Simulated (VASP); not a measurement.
Method: PBE GGA with spin-orbit coupling, VASP's PBE PAW potentials (set 64) (plane waves; VASP).

VASP input:

**INCAR**
```
! general
SYSTEM    =Eu
PREC      =Accurate
ENCUT     =400
LREAL     =.False.
LASPH     =.True.

! electronic loop
EDIFF     =1E-6
NELM      =100
ALGO      =Normal
LMAXMIX   =6

! smearing
ISMEAR    =1
SIGMA     =0.1

! functional
GGA       =PE
GGA_COMPAT=.False.

! spin
MAGMOM    =3*0
LSORBIT   =.True.

! ions
ISIF      =2

! output
LWAVE     =.False.
LCHARG    =.False.
```

**KPOINTS**
```
Automatic mesh
0
Gamma
10 10 10
0 0 0
```

**POSCAR**
```
Eu
1
   -2.2281970000     2.2983210000     2.2412610000
    2.2281970000    -2.2983210000     2.2412610000
    2.2281970000     2.2983210000    -2.2412610000
Eu
1
Direct
  0.0000000000   0.0000000000   0.0000000000
```

POTCAR, in this order: Eu_2 (PBE.64 set). Program: vasp_ncl.

Output of the run:

File OSZICAR:
```
       N       E                     dE             d eps       ncg     rms          rms(c)
DAV:   1     0.239853317690E+02    0.23985E+02   -0.26962E+03  5808   0.686E+02
DAV:   2    -0.100548776014E+01   -0.24991E+02   -0.24073E+02  8048   0.284E+02
DAV:   3    -0.201028734602E+01   -0.10048E+01   -0.97749E+00  8800   0.382E+01
DAV:   4    -0.202468244423E+01   -0.14395E-01   -0.14356E-01  8280   0.499E+00
DAV:   5    -0.202498653630E+01   -0.30409E-03   -0.30386E-03  8816   0.649E-01    0.737E+00
DAV:   6    -0.203660993098E+01   -0.11623E-01   -0.12055E-03  8776   0.428E-01    0.440E+00
DAV:   7    -0.204237682149E+01   -0.57669E-02   -0.11589E-03  9088   0.400E-01    0.225E+00
DAV:   8    -0.204336555079E+01   -0.98873E-03   -0.44597E-04  8832   0.229E-01    0.441E-02
DAV:   9    -0.204338224958E+01   -0.16699E-04   -0.68058E-05  8784   0.796E-02    0.949E-03
DAV:  10    -0.204338496453E+01   -0.27150E-05   -0.52659E-06  8000   0.226E-02    0.452E-03
DAV:  11    -0.204338456309E+01    0.40145E-06   -0.86519E-07  6960   0.938E-03
   1 F= -.20433846E+01 E0= -.20433454E+01  d E =-.117402E-03  mag=     0.0000    -0.0000     0.0000
```

**OUTCAR**
```
------------------------ aborting loop because EDIFF is reached ----------------------------------------
  FORCE on cell =-STRESS in cart. coord.  units (eV):
  Direction    XX          YY          ZZ          XY          YZ          ZX
  --------------------------------------------------------------------------------------
  Total       -0.1229188     -0.1813423     -0.1370159      0.0000000      0.0000000      0.0000000
  in kB       -4.2895549     -6.3283878     -4.7815074      0.0000000      0.0000000      0.0000000
  external PRESSURE =      -5.1331500 kB  Pullay stress =       0.0000000 kB
  volume of cell :       45.91
      direct lattice vectors                 reciprocal lattice vectors
    -2.228197000  2.298321000  2.241261000     0.000000000  0.217550116  0.223088699
     2.228197000 -2.298321000  2.241261000     0.224396676  0.000000000  0.223088699
     2.228197000  2.298321000 -2.241261000     0.224396676  0.217550116  0.000000000
 POSITION                                       TOTAL-FORCE (eV/Angst)
 -----------------------------------------------------------------------------------
      0.00000      0.00000      0.00000        -0.000000      0.000000     -0.000000
 -----------------------------------------------------------------------------------
    total drift:                                0.000000      0.000000      0.000000
  FREE ENERGIE OF THE ION-ELECTRON SYSTEM (eV)
  ---------------------------------------------------
  free  energy   TOTEN  =        -2.0433845631 eV

  energy  without entropy=       -2.0432671614  energy(sigma->0) =       -2.04334543

 Ion:    1  E_soc:     -0.3683673
```
(Selected blocks of OUTCAR.)

The 4f electrons are frozen in the core of the lanthanide potential, so the 4f levels and their magnetism are missing.

The crystal is bcc Eu with its cell strained to body-centred orthorhombic. The cell was not relaxed at this level. The run is one of a series of settings (GGA_COMPAT = .FALSE., LSORBIT = .TRUE., MAGMOM = 0 0 0, program vasp_ncl against the base run), some of them coarse on purpose.
